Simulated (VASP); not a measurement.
An input for the unnamed code (written as the equivalent of a VASP run, and not itself run):

Unnamed-code input:
```yaml
crystal:
  lattice:
    - [2.5752311, 0.0000000, 0.0000000]
    - [-1.2876155, 2.2302156, 0.0000000]
    - [0.0000000, 0.0000000, 6.2958558]
  atoms:
    - { symbol: Cr, position: [0.3333330, 0.6666670, 0.0324472] }
    - { symbol: Cr, position: [0.6666670, 0.3333330, 0.5324472] }
    - { symbol: O, position: [0.3333330, 0.6666670, 0.3425528] }
    - { symbol: O, position: [0.6666670, 0.3333330, 0.8425528] }
kpoints:
  mp_grid: { grid: [15, 15, 6] }
hamiltonian:
  xc: pbesol
  pseudopotentials: { kind: paw }
scf:
  occupations: { method: tetrahedron }
  max_iter: 100
output: { forces: true, stress: true, eigenvalues: true }
```

Task: Write the VASP files for the same calculation (PBEsol).

Result: This is not unique; one that fits is 
**INCAR**
```
# general
SYSTEM =CrO
PREC   =Accurate
ENCUT  =520   # plane-wave cut-off (eV)
LREAL  =.FALSE.
LASPH  =.TRUE.

# electronic loop
EDIFF  =1E-7
NELM   =100
ALGO   =Normal   # blocked Davidson
LMAXMIX=4   # l cut-off of mixed one-centre charges

# smearing
ISMEAR =-5   # tetrahedra, Bloechl

# functional
GGA    =PS   # PBEsol

# ions
ISIF   =2   # forces and stress, cell fixed

# output
LWAVE  =.FALSE.
LCHARG =.TRUE.
LORBIT =11
NEDOS  =601

# other
LEFG   =.TRUE.
```

### POSCAR
```
CrO
1
    2.5752310837    -0.0000000000    -0.0000000000
   -1.2876155419     2.2302155605     0.0000000000
   -0.0000000000     0.0000000000     6.2958557930
Cr O
2 2
Direct
  0.3333330000   0.6666670000   0.0324472288
  0.6666670000   0.3333330000   0.5324472288
  0.3333330000   0.6666670000   0.3425527712
  0.6666670000   0.3333330000   0.8425527712
```

KPOINTS:
```
Automatic
0
G
15 15 6
0 0 0
```

POTCAR, in this order: Cr_pv O (PBE.64 set). Program: vasp_std.

What does not carry over: each code has its own PAW files, so the cut-off isn't converted (ENCUT is set for VASP's; basis.ecutwfc is left out, and the unnamed code then takes the one that its files recommend); the unnamed code stops its SCF on the density residual and VASP on the energy change (EDIFF); the field gradients of LEFG aren't asked of the other code.

The structure was generated: CrO was put into the wurtzite type (P6_3mc), which need not be its known phase. It was relaxed first, which changed the volume by -32 % from the guessed starting cell. The VASP run is not spin-polarised, though Cr(II) normally carries a moment, so this is the cell of a nonmagnetic model and not a prediction for CrO.
